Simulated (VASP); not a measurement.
Data:

GaP is modelled in the cubic space group F-43m (No. 216), the zinc blende structure, Pearson symbol cF8. Lattice parameters: a = b = c = 5.5010 Å, α = β = γ = 90.00°. Ga on 4a sees 4 P at 2.382 Å (tetrahedral). P on 4d sees 4 Ga at 2.382 Å (tetrahedral). (Neighbours: up to the widest gap in distance over summed covalent radii, below 1.35, at either atom; cation-cation and far metal-metal contacts left out.)
(The calculation used a cell of 2 atoms; values per cell refer to that cell.)

These are PBE GGA, VASP's PBE PAW potentials (set 64) (plane waves; VASP 6.6.1) values and carry that method's errors. Settings: 480 eV cut-off, 8×8×8 Γ-centred mesh, Gaussian smearing of 0.050 eV, potentials Ga_d P.

Each relaxation starts from this cell, which is itself under a residual pressure of about 0.18 GPa, not zero; other phases were not tried.

**Question.** The cell is relaxed at 1 GPa. What happens?

**Answer.** The volume per atom goes from 20.81 to 20.59 Å³ (-1.0 %), and the cell becomes a = 5.4818 Å, b = 5.4818 Å, c = 5.4818 Å, α = 90.00°, β = 90.00°, γ = 90.00°, space group F-43m.

**Question.** The cell is relaxed at 2 GPa. What happens?

**Answer.** The volume per atom goes from 20.81 to 20.35 Å³ (-2.2 %), and the cell becomes a = b = c = 5.460 Å, α = β = γ = 90.00°, space group F-43m.

Failed runs are left out, and for metals the shear rows, which the mesh's noise covers.

The compound is GaP in the zinc blende structure.
